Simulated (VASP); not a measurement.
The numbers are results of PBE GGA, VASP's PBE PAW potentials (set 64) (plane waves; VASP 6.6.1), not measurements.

The input files of a VASP run:

File POSCAR:
```
TePb
1
    0.0000000000     3.2708950000     3.2708950000
    3.2708950000     0.0000000000     3.2708950000
    3.2708950000     3.2708950000     0.0000000000
Te Pb
1 1
Direct
  0.0000000000   0.0000000000   0.0000000000
  0.5000000000   0.5000000000   0.5000000000
```

**INCAR**
```
SYSTEM  =  TePb
PREC  =  Accurate; ENCUT  =  300; LREAL  =  .FALSE.
LASPH  =  .TRUE.
EDIFF  =  1E-6; NELM  =  100; ALGO  =  Normal
LMAXMIX  =  4
ISMEAR  =  0; SIGMA  =  0.01
GGA  =  PE
ISIF  =  2
LWAVE  =  .FALSE.; LCHARG  =  .FALSE.
```

File KPOINTS:
```
Regular mesh
0
G
 9 9 9
```

POTCAR, in this order: Te Pb_d (PBE.64 set). Program: vasp_std.

Output of the run:

### OSZICAR
```
       N       E                     dE             d eps       ncg     rms          rms(c)
DAV:   1     0.123436944824E+03    0.12344E+03   -0.69367E+03   988   0.902E+02
DAV:   2     0.514608434834E+00   -0.12292E+03   -0.12064E+03  1046   0.283E+02
DAV:   3    -0.750794417517E+01   -0.80226E+01   -0.78736E+01  1292   0.763E+01
DAV:   4    -0.765403102953E+01   -0.14609E+00   -0.14606E+00  1096   0.137E+01
DAV:   5    -0.765884047249E+01   -0.48094E-02   -0.48094E-02  1324   0.202E+00    0.312E+00
DAV:   6    -0.752209955147E+01    0.13674E+00   -0.32835E-01  1290   0.415E+00    0.188E+00
DAV:   7    -0.751810485796E+01    0.39947E-02   -0.93451E-02  1200   0.161E+00    0.897E-01
DAV:   8    -0.752023101921E+01   -0.21262E-02   -0.11075E-02  1034   0.123E+00    0.143E-01
DAV:   9    -0.752004974368E+01    0.18128E-03   -0.14745E-03  1398   0.449E-01    0.613E-02
DAV:  10    -0.752010689795E+01   -0.57154E-04   -0.15735E-04   986   0.925E-02    0.218E-02
DAV:  11    -0.752011405269E+01   -0.71547E-05   -0.39179E-05  1186   0.557E-02    0.114E-02
DAV:  12    -0.752011410251E+01   -0.49818E-07   -0.27362E-06  1232   0.153E-02
   1 F= -.75201141E+01 E0= -.75201141E+01  d E =-.463923E-41
```

OUTCAR:
```
------------------------ aborting loop because EDIFF is reached ----------------------------------------
  FORCE on cell =-STRESS in cart. coord.  units (eV):
  Direction    XX          YY          ZZ          XY          YZ          ZX
  --------------------------------------------------------------------------------------
  Total        0.0712724      0.0712724      0.0712724      0.0000000     -0.0000000      0.0000000
  in kB        1.6315562      1.6315562      1.6315562      0.0000000     -0.0000000      0.0000000
  external PRESSURE =       1.6315562 kB  Pullay stress =       0.0000000 kB
  volume of cell :       69.99
      direct lattice vectors                 reciprocal lattice vectors
     0.000000000  3.270895000  3.270895000    -0.152863360  0.152863360  0.152863360
     3.270895000  0.000000000  3.270895000     0.152863360 -0.152863360  0.152863360
     3.270895000  3.270895000  0.000000000     0.152863360  0.152863360 -0.152863360
  FREE ENERGIE OF THE ION-ELECTRON SYSTEM (eV)
  ---------------------------------------------------
  free  energy   TOTEN  =        -7.5201141025 eV

  energy  without entropy=       -7.5201141025  energy(sigma->0) =       -7.52011410
```
(Selected blocks of OUTCAR.)

### OUTCAR
```
 val. band max:        5.0908031394   @ k =   0.4444   0.0000   0.0000

 cond. band min:       6.0602266117   @ k =   0.4444   0.0000   0.0000


 Fermi energy:         5.1832608364

 k-point     1 :       0.0000    0.0000    0.0000
  band No.  band energies     occupation
      1     -11.4921      2.00000
      2     -11.4921      2.00000
      3     -11.4855      2.00000
      4     -11.4855      2.00000
      5     -11.4855      2.00000
      6      -6.5633      2.00000
      7      -0.5323      2.00000
      8       3.9487      2.00000
      9       3.9487      2.00000
     10       3.9487      2.00000
     11       9.1913      0.00000
     12       9.1913      0.00000
     13       9.1914      0.00000
     14      11.0390      0.00000

 k-point     2 :       0.1111    0.0000    0.0000
  band No.  band energies     occupation
      1     -11.4929      2.00000
      2     -11.4929      2.00000
      3     -11.4848      2.00000
      4     -11.4837      2.00000
      5     -11.4837      2.00000
      6      -6.4628      2.00000
      7      -0.8410      2.00000
      8       3.9787      2.00000
      9       3.9787      2.00000
     10       4.1148      2.00000
     11       8.5712      0.00000
     12       8.7301      0.00000
     13       8.7301      0.00000
     14      10.8986      0.00000

 k-point     3 :       0.2222    0.0000    0.0000
  band No.  band energies     occupation
      1     -11.4961      2.00000
      2     -11.4961      2.00000
      3     -11.4839      2.00000
      4     -11.4788      2.00000
      5     -11.4788      2.00000
      6      -6.1711      2.00000
      7      -1.5848      2.00000
      8       4.0718      2.00000
      9       4.0718      2.00000
     10       4.4595      2.00000
     11       7.5415      0.00000
     12       7.8622      0.00000
     13       7.8622      0.00000
     14      11.0518      0.00000

 k-point     4 :       0.3333    0.0000    0.0000
  band No.  band energies     occupation
...
```

At this cut-off the stress carries a Pulay error, which pulls relaxed volumes low. Unless said otherwise, spin-orbit coupling is left out, though it shifts the bands of the heavy elements here. The 9×9×9 mesh misses the L point (0.5, 0, 0), where the band edges of rock-salt PbTe lie, so the band edges printed above are those of the nearest mesh point and give too wide a gap.

The structure comes from a computed database's TePb entry (Fm-3m); how it stands against other phases isn't given here. The cell was not relaxed at this level.
